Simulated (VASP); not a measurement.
# BH₃O₃: harmonic vibrations of a molecule, by dispersion

BH₃O₃, molecule in box, 7 atoms in the cell.

| Dispersion | Zero-point energy (eV) | Vibrational entropy at 298 K (meV/K) | Displaced cells | Ionic steps, all stages | Electronic steps, all stages |
|---|---|---|---|---|---|
| none | 1.283 | 0.232 | 42 | 82 | 1308 |
| D3(BJ) | 1.284 | 0.232 | 42 | 82 | 1305 |

## Input of the first row

INCAR.step1:
```
SYSTEM = BH3O3
PREC = Accurate ; ENCUT = 400
EDIFF = 1E-8 ; ISMEAR = 0
SIGMA = 0.01 ; ISYM = 0
LREAL = .False. ; LASPH = .True.
NELM = 100 ; ALGO = Normal
LWAVE = .False. ; LCHARG = .False.
IBRION = 2 ; NSW = 60
ISIF = 2 ; EDIFFG = -0.002
POTIM = 0.5
```

INCAR.step2, as INCAR.step1 but for:
```
- IBRION = 2
- NSW = 60
- ISIF = 2
- EDIFFG = -0.002
- POTIM = 0.5
+ IBRION = 5
+ NFREE = 2
+ POTIM = 0.015
+ NSW = 1
```

KPOINTS:
```
k-points
0
Gamma
  1 1 1
```

POSCAR.step1:
```
BH3O3
1.0
   12.0000000000      0.0000000000      0.0000000000
    0.0000000000     12.0000000000      0.0000000000
    0.0000000000      0.0000000000     13.0000000000
O B H
3 1 3
Direct
    0.4165500000      0.5648666700      0.5407692300
    0.5507916700      0.4588750000      0.6237076900
    0.5590833300      0.4662083300      0.4432846200
    0.5080083300      0.4974166700      0.5336000000
    0.3875750000      0.5912000000      0.4766615400
    0.6145916700      0.4123000000      0.6125076900
    0.5265666700      0.4950083300      0.3815230800
```

Commands (each step's output is kept before the next begins):
```
cat potpaw_PBE.64/O/POTCAR potpaw_PBE.64/B/POTCAR potpaw_PBE.64/H/POTCAR > POTCAR
cp INCAR.step1 INCAR
cp POSCAR.step1 POSCAR
mpirun -np 4 vasp_gam > vasp.out
cp CONTCAR POSCAR
cp INCAR.step2 INCAR
mpirun -np 4 vasp_gam > vasp.out
```

Changes of the last row against the first:
```
(all steps)
+ GGA = PE
+ IVDW = 12
```

VASP 6.6.1 took 1926 s on 4 cores (Intel Xeon Platinum 8259CL @ 2.50GHz (Skylake/Cascade Lake)), a shared host.
